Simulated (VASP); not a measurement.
Method: r2SCAN meta-GGA, VASP's PBE PAW potentials (set 64) (plane waves; VASP).

A VASP calculation is set up with these files.

POSCAR:
```
ZnS
1
    1.8816902345    -3.2921040897     0.0000000000
    1.8816902345     3.2921040897     0.0000000000
    0.0000000000     0.0000000000     6.1664493108
Zn S
2 2
Direct
  0.6666670000   0.3333330000   0.5000723877
  0.3333330000   0.6666670000   0.0000723877
  0.6666670000   0.3333330000   0.8749276123
  0.3333330000   0.6666670000   0.3749276123
```

KPOINTS:
```
Automatic mesh
0
Gamma
6 6 4
0 0 0
```

**INCAR**
```
! general
SYSTEM  = ZnS
PREC    = Accurate
ENCUT   = 480   ! plane-wave cut-off (eV)
LREAL   = F
LASPH   = T

! electronic loop
EDIFF   = 1E-7   ! SCF stop (eV)
NELM    = 100
ALGO    = Normal
LMAXMIX = 4   ! l cut-off of mixed one-centre charges
LMIXTAU = T

! smearing
ISMEAR  = 0
SIGMA   = 0.05

! functional
METAGGA = R2SCAN

! ions
IBRION  = 2   ! conjugate gradients
NSW     = 30   ! most ionic steps
ISIF    = 2
EDIFFG  = -0.01   ! ionic stop

! output
LWAVE   = F
LCHARG  = F
```

POTCAR, in this order: Zn S (PBE.64 set). Program: vasp_std.

What VASP printed:

### OSZICAR
```
       N       E                     dE             d eps       ncg     rms          rms(c)
DAV:   1     0.205651147650E+03    0.20565E+03   -0.17321E+04  1716   0.193E+03
DAV:   2    -0.224848186279E+02   -0.22814E+03   -0.22193E+03  1800   0.376E+02
DAV:   3    -0.433825164344E+02   -0.20898E+02   -0.20783E+02  2088   0.119E+02
DAV:   4    -0.438122766399E+02   -0.42976E+00   -0.42942E+00  1980   0.177E+01
DAV:   5    -0.438198106122E+02   -0.75340E-02   -0.75333E-02  2090   0.225E+00    0.110E+01
DAV:   6    -0.396235966145E+02    0.41962E+01   -0.37096E+00  2050   0.538E+01    0.977E+00
DAV:   7    -0.369805141056E+02    0.26431E+01   -0.12495E+00  1758   0.139E+01    0.456E+00
DAV:   8    -0.377142461652E+02   -0.73373E+00   -0.96220E-01  1752   0.715E+00    0.161E+00
DAV:   9    -0.376963671430E+02    0.17879E-01   -0.23195E-01  1716   0.447E+00    0.944E-01
DAV:  10    -0.376410980770E+02    0.55269E-01   -0.90053E-02  1764   0.296E+00    0.449E-01
DAV:  11    -0.376913050975E+02   -0.50207E-01   -0.36380E-02  1800   0.185E+00    0.186E-01
DAV:  12    -0.377008625764E+02   -0.95575E-02   -0.18060E-02  1854   0.109E+00    0.945E-02
DAV:  13    -0.376996973865E+02    0.11652E-02   -0.10604E-03  2024   0.373E-01    0.486E-02
DAV:  14    -0.377039914923E+02   -0.42941E-02   -0.62039E-03  1794   0.698E-01    0.701E-02
DAV:  15    -0.377043101298E+02   -0.31864E-03   -0.88104E-04  2054   0.392E-01    0.381E-02
DAV:  16    -0.377046370509E+02   -0.32692E-03   -0.29015E-04  1866   0.130E-01    0.989E-03
DAV:  17    -0.377046421756E+02   -0.51247E-05   -0.80491E-06  2046   0.354E-02    0.877E-03
DAV:  18    -0.377046409020E+02    0.12736E-05   -0.55897E-06  1926   0.161E-02    0.277E-03
DAV:  19    -0.377046432390E+02   -0.23370E-05   -0.12207E-06  1872   0.986E-03    0.126E-03
DAV:  20    -0.377046432463E+02   -0.73137E-08   -0.70763E-08  1266   0.365E-03
   1 F= -.37704643E+02 E0= -.37704643E+02  d E =-.377046E+02
       N       E                     dE             d eps       ncg     rms          rms(c)
DAV:   1    -0.377047670813E+02   -0.12384E-03   -0.83849E-02  1752   0.200E+00    0.139E-01
DAV:   2    -0.377051319744E+02   -0.36489E-03   -0.27771E-03  2088   0.392E-01    0.391E-02
DAV:   3    -0.377051395603E+02   -0.75859E-05   -0.56735E-05  1950   0.657E-02    0.323E-02
DAV:   4    -0.377051164106E+02    0.23150E-04   -0.54839E-05  1884   0.544E-02    0.862E-03
DAV:   5    -0.377051356731E+02   -0.19263E-04   -0.30260E-05  1806   0.495E-02    0.453E-03
DAV:   6    -0.377051375820E+02   -0.19088E-05   -0.50544E-06  1842   0.200E-02    0.383E-03
DAV:   7    -0.377051384502E+02   -0.86827E-06   -0.22207E-06  1878   0.136E-02    0.212E-03
DAV:   8    -0.377051390676E+02   -0.61740E-06   -0.32298E-07  1602   0.569E-03    0.222E-04
DAV:   9    -0.377051390943E+02   -0.26622E-07   -0.37518E-08  1098   0.184E-03
   2 F= -.37705139E+02 E0= -.37705139E+02  d E =-.495848E-03
       N       E                     dE             d eps       ncg     rms          rms(c)
DAV:   1    -0.377051152664E+02    0.23801E-04   -0.21164E-02  1740   0.100E+00    0.698E-02
DAV:   2    -0.377052074672E+02   -0.92201E-04   -0.70406E-04  2076   0.198E-01    0.197E-02
DAV:   3    -0.377052092103E+02   -0.17431E-05   -0.14310E-05  1944   0.330E-02    0.162E-02
DAV:   4    -0.377052035053E+02    0.57050E-05   -0.13897E-05  1878   0.273E-02    0.436E-03
DAV:   5    -0.377052082916E+02   -0.47863E-05   -0.75465E-06  1806   0.245E-02    0.227E-03
DAV:   6    -0.377052086989E+02   -0.40730E-06   -0.12650E-06  1836   0.997E-03    0.192E-03
DAV:   7    -0.377052089248E+02   -0.22586E-06   -0.54063E-07  1878   0.667E-03    0.108E-03
DAV:   8    -0.377052090573E+02   -0.13257E-06   -0.68626E-08  1248   0.261E-03    0.136E-04
DAV:   9    -0.377052090591E+02   -0.17590E-08   -0.93553E-09  1002   0.816E-04
   3 F= -.37705209E+02 E0= -.37705209E+02  d E =-.565813E-03
       N       E                     dE             d eps       ncg     rms          rms(c)
DAV:   1    -0.377052079932E+02    0.10642E-05   -0.62998E-04  1752   0.173E-01    0.121E-02
DAV:   2    -0.377052106827E+02   -0.26895E-05   -0.20952E-05  2064   0.341E-02    0.340E-03
DAV:   3    -0.377052107188E+02   -0.36090E-07   -0.41854E-07  1846   0.570E-03
   4 F= -.37705211E+02 E0= -.37705211E+02  d E =-.567472E-03
       N       E                     dE             d eps       ncg     rms          rms(c)
DAV:   1    -0.377052099521E+02    0.73066E-06   -0.89058E-05  1752   0.651E-02    0.467E-03
DAV:   2    -0.377052104333E+02   -0.48121E-06   -0.33510E-06  2034   0.143E-02    0.124E-03
DAV:   3    -0.377052105312E+02   -0.97956E-07   -0.14331E-07  1322   0.362E-03
   5 F= -.37705211E+02 E0= -.37705211E+02  d E =-.567285E-03
       N       E                     dE             d eps       ncg     rms          rms(c)
DAV:   1    -0.377052216019E+02   -0.11169E-04   -0.37988E-03  1716   0.441E-01    0.125E-02
DAV:   2    -0.377052310576E+02   -0.94557E-05   -0.47158E-05  2076   0.498E-02    0.550E-03
DAV:   3    -0.377052311899E+02   -0.13231E-06   -0.17582E-06  1998   0.108E-02    0.516E-03
DAV:   4    -0.377052309895E+02    0.20040E-06   -0.51137E-07  1932   0.535E-03    0.263E-03
DAV:   5    -0.377052311028E+02   -0.11329E-06   -0.65132E-07  1762   0.640E-03    0.468E-04
DAV:   6    -0.377052311269E+02   -0.24038E-07   -0.22857E-07  1494   0.408E-03
   6 F= -.37705231E+02 E0= -.37705231E+02  d E =-.205956E-04
```

OUTCAR:
```
------------------------ aborting loop because EDIFF is reached ----------------------------------------
  FORCE on cell =-STRESS in cart. coord.  units (eV):
  Direction    XX          YY          ZZ          XY          YZ          ZX
  --------------------------------------------------------------------------------------
  Total        1.0966332      0.7139918      1.2743967      0.0000000      0.0000000      0.0000000
  in kB       22.9977382     14.9732807     26.7256566      0.0000000      0.0000000      0.0000000
  external PRESSURE =      21.5655585 kB  Pullay stress =       0.0000000 kB
  volume of cell :       76.40
      direct lattice vectors                 reciprocal lattice vectors
     1.881690234 -3.292104090  0.000000000     0.265718550 -0.151878551  0.000000000
     1.881690234  3.292104090  0.000000000     0.265718550  0.151878551  0.000000000
     0.000000000  0.000000000  6.166449311     0.000000000  0.000000000  0.162167878
  FREE ENERGIE OF THE ION-ELECTRON SYSTEM (eV)
  ---------------------------------------------------
  free  energy   TOTEN  =       -37.7052311269 eV

  energy  without entropy=      -37.7052311269  energy(sigma->0) =      -37.70523113

 reached required accuracy - stopping structural energy minimisation
```
(Selected blocks of OUTCAR.)

### CONTCAR
```
ZnS
   1.00000000000000
     1.8816902344999999   -3.2921040897000000    0.0000000000000000
     1.8816902344999999    3.2921040897000000    0.0000000000000000
     0.0000000000000000    0.0000000000000000    6.1664493108000000
  Zn              S
     2     2
Direct
     0.6662226606661809    0.3337773393338191    0.4999274233703528
     0.3337773393338191    0.6662226606661809    0.9999274233703528
     0.6657873102224435    0.3342126897775565    0.8750725766296472
     0.3342126897775565    0.6657873102224435    0.3750725766296472
```

The compound is ZnS in the wurtzite structure, the high-temperature form. This cell was strained or had an atom moved on purpose. Symmetry was kept, so distortions that lower it aren't found.
